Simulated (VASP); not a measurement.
These are PBEsol GGA, VASP's PBE PAW potentials (set 64) (plane waves; VASP) values and carry that method's errors.

VASP ran on this input.

INCAR:
```
SYSTEM = MnN
PREC = Accurate; ENCUT = 600; LREAL = .FALSE.
LASPH = .TRUE.
EDIFF = 1E-7; NELM = 100; ALGO = Normal
LMAXMIX = 4
ISMEAR = 1; SIGMA = 0.1
GGA = PS
MAGMOM = 2.5 0.0
ISPIN = 2
IBRION = 2; NSW = 40; ISIF = 3
EDIFFG = -0.01; PSTRESS = 20
LWAVE = .FALSE.; LCHARG = .FALSE.; LORBIT = 10
```

File POSCAR:
```
MnN
1
    1.4254015622     0.8229561784     2.3276578721
   -1.4254015622     0.8229561784     2.3276578721
    0.0000000000    -1.6459114843     2.3276579003
Mn N
1 1
Direct
  0.7500170374   0.7500170374   0.7500170373
  0.2499829626   0.2499829626   0.2499829627
```

KPOINTS:
```
Automatic mesh
0
Gamma
14 14 14
0 0 0
```

POTCAR, in this order: Mn_pv N (PBE.64 set). Program: vasp_std.

The run wrote:

OUTCAR:
```
 ion  position               nearest neighbor table
   1  0.750  0.750  0.750-   2 2.02   2 2.02   2 2.02   2 2.02   2 2.02   2 2.02
   2  0.250  0.250  0.250-   1 2.02   1 2.02   1 2.02   1 2.02   1 2.02   1 2.02
  LATTYP: Found a face centered cubic cell.
 ALAT       =     4.0316293616
 Subroutine PRICEL returns:
 Original cell was already a primitive cell.
 Subroutine GETGRP returns: Found  6 space group operations
The static configuration has the point symmetry C_3v.
The dynamic configuration has the point symmetry C_3v.
The overall configuration has the point symmetry C_3v.
 Subroutine INISYM returns: Found  6 space group operations
 Subroutine IBZKPT returns following result:
 Found    288 irreducible k-points:

 Following reciprocal coordinates:
            Coordinates               Weight
  0.000000  0.000000  0.000000      1.000000
  0.071429  0.000000  0.000000      6.000000
  0.071429  0.071429  0.071429      2.000000
  0.142857  0.000000 -0.000000      6.000000
  0.142857  0.142857  0.142857      2.000000
  0.214286  0.000000 -0.000000      6.000000
  0.214286  0.214286  0.214286      2.000000
  0.285714 -0.000000 -0.000000      6.000000
  0.285714  0.285714  0.285714      2.000000
  0.357143 -0.000000  0.000000      6.000000
  0.357143  0.357143  0.357143      2.000000
  0.428571  0.000000 -0.000000      6.000000
  0.428571  0.428571  0.428571      2.000000
  0.500000  0.000000  0.000000      3.000000
  0.500000  0.500000  0.500000      1.000000
  0.071429  0.071429  0.000000      6.000000
  0.142857  0.071429 -0.000000     12.000000
  0.071429  0.071429 -0.071429      6.000000
  0.142857  0.071429  0.142857      6.000000
  0.214286  0.071429 -0.000000     12.000000
  0.071429  0.071429 -0.142857      6.000000
  0.214286  0.142857  0.214286      6.000000
  0.285714  0.071429  0.000000     12.000000
  0.071429  0.071429 -0.214286      6.000000
  0.285714  0.214286  0.285714      6.000000
  0.357143  0.071429  0.000000     12.000000
  0.071429  0.071429 -0.285714      6.000000
  0.357143  0.285714  0.357143      6.000000
  0.428571  0.071429  0.000000     12.000000
  0.071429  0.071429 -0.357143      6.000000
  0.428571  0.357143  0.428571      6.000000
  0.500000  0.071429 -0.000000     12.000000
  0.071429  0.071429 -0.428571      6.000000
  0.500000  0.428571  0.500000      6.000000
 -0.428571  0.071429 -0.000000     12.000000
  0.071429  0.071429  0.500000      6.000000
 -0.428571  0.500000 -0.428571      6.000000
 -0.357143  0.071429  0.000000     12.000000
  0.071429  0.071429  0.428571      6.000000
 -0.357143 -0.428571 -0.357143      6.000000
   k-points           NKPTS =    288   k-points in BZ     NKDIM =    288   number of bands    NBANDS=     14
   number of dos      NEDOS =    301   number of ions     NIONS =      2
   total plane-waves  NPLWV =  13824
   dimension x,y,z NGX =    24 NGY =   24 NGZ =   24
   dimension x,y,z NGXF=    48 NGYF=   48 NGZF=   48
   ions per type =               1   1
   PREC   = accura    normal or accurate (medium, high low for compatibility)
   ISTART =      0    job   : 0-new  1-cont  2-samecut
   ICHARG =      2    charge: 1-file 2-atom 10-const
   ISPIN  =      2    spin polarized calculation?
   LNONCOLLINEAR =      F non collinear calculations
   LSORBIT =      F    spin-orbit coupling
   INIWAV =      1    electr: 0-lowe 1-rand  2-diag
   ENCUT  =  600.0 eV  44.10 Ry    6.64 a.u.   5.69  5.69  5.69*2*pi/ulx,y,z
   NELM   =    100;   NELMIN=  2; NELMDL= -5     # of ELM steps
   EDIFF  = 0.1E-06   stopping-criterion for ELM
   LREAL  =      F    real-space projection
   NLSPLINE    = F    spline interpolate recip. space projectors
...
```

### OSZICAR
```
       N       E                     dE             d eps       ncg     rms          rms(c)
DAV:   1     0.147352605979E+03    0.14735E+03   -0.11661E+04 16128   0.181E+03
DAV:   2    -0.162282161469E+02   -0.16358E+03   -0.15553E+03 16812   0.423E+02
DAV:   3    -0.230889016144E+02   -0.68607E+01   -0.67738E+01 18648   0.960E+01
DAV:   4    -0.231518131834E+02   -0.62912E-01   -0.62866E-01 19314   0.968E+00
DAV:   5    -0.231523598686E+02   -0.54669E-03   -0.54666E-03 18738   0.891E-01    0.250E+01
DAV:   6    -0.210249788180E+02    0.21274E+01   -0.24777E+01 18544   0.830E+01    0.176E+01
DAV:   7    -0.190767257088E+02    0.19483E+01   -0.96023E+00 17732   0.525E+01    0.943E+00
DAV:   8    -0.189566562715E+02    0.12007E+00   -0.58968E-01 18318   0.117E+01    0.439E+00
DAV:   9    -0.189592078569E+02   -0.25516E-02   -0.11363E-01 21276   0.508E+00    0.158E+00
DAV:  10    -0.189510210176E+02    0.81868E-02   -0.27168E-02 17834   0.274E+00    0.701E-01
DAV:  11    -0.189493834807E+02    0.16375E-02   -0.83334E-03 22374   0.142E+00    0.184E-01
DAV:  12    -0.189494558742E+02   -0.72394E-04   -0.88919E-04 18408   0.322E-01    0.756E-02
DAV:  13    -0.189494493570E+02    0.65172E-05   -0.37141E-05 19924   0.694E-02    0.389E-02
DAV:  14    -0.189494505608E+02   -0.12037E-05   -0.94639E-06 18714   0.367E-02    0.114E-02
DAV:  15    -0.189494509011E+02   -0.34034E-06   -0.68589E-07 18258   0.130E-02    0.547E-03
DAV:  16    -0.189494509122E+02   -0.11087E-07   -0.35627E-07 16858   0.970E-03
   1 F= -.18744946E+02 E0= -.18745167E+02  d E =-.187449E+02  mag=     2.5987
```

OUTCAR:
```
------------------------ aborting loop because EDIFF is reached ----------------------------------------
  FORCE on cell =-STRESS in cart. coord.  units (eV):
  Direction    XX          YY          ZZ          XY          YZ          ZX
  --------------------------------------------------------------------------------------
  Total        0.1994295      0.1994295      0.1996226      0.0000000      0.0000000      0.0000000
  in kB       19.5036481     19.5036439     19.5225264      0.0000000      0.0000022      0.0000000
  external PRESSURE =      -0.4900605 kB  Pullay stress =      20.0000000 kB
  volume of cell :       16.38
      direct lattice vectors                 reciprocal lattice vectors
     1.425401562  0.822956178  2.327657872     0.350778344  0.202521995  0.143205441
    -1.425401562  0.822956178  2.327657872    -0.350778344  0.202521995  0.143205441
     0.000000000 -1.645911484  2.327657900     0.000000000 -0.405043985  0.143205517
 POSITION                                       TOTAL-FORCE (eV/Angst)
 -----------------------------------------------------------------------------------
      0.00000      0.00000      5.23735         0.000000     -0.000000     -0.001293
      0.00000      0.00000      1.74562         0.000000      0.000000      0.001293
 -----------------------------------------------------------------------------------
    total drift:                               -0.000000     -0.000000      0.000006
  FREE ENERGIE OF THE ION-ELECTRON SYSTEM (eV)
  ---------------------------------------------------
  free  energy   TOTEN  =       -18.9494509122 eV

  energy  without entropy=      -18.9501141955  energy(sigma->0) =      -18.94967201
  enthalpy is  TOTEN    =       -18.7449460684 eV   P V=        0.2045048438

 total charge

# of ion       s       p       d       tot
------------------------------------------
    1        0.317   6.392   5.163  11.872
    2        1.229   2.484   0.000   3.713
--------------------------------------------------
tot          1.546   8.876   5.163  15.586

 magnetization (x)

# of ion       s       p       d       tot
------------------------------------------
    1        0.024   0.018   2.457   2.499
    2        0.002   0.045   0.000   0.048
--------------------------------------------------
tot          0.027   0.063   2.457   2.546

 reached required accuracy - stopping structural energy minimisation
```
(Selected blocks of OUTCAR.)

The moments were started parallel, and other spin orders were not tried in this run.

The structure was generated: MnN was put into the alpha-GeTe type (R3m), which need not be its known phase. It was relaxed first under an external pressure of 2 GPa. The relaxed cell has space group Fm-3m.
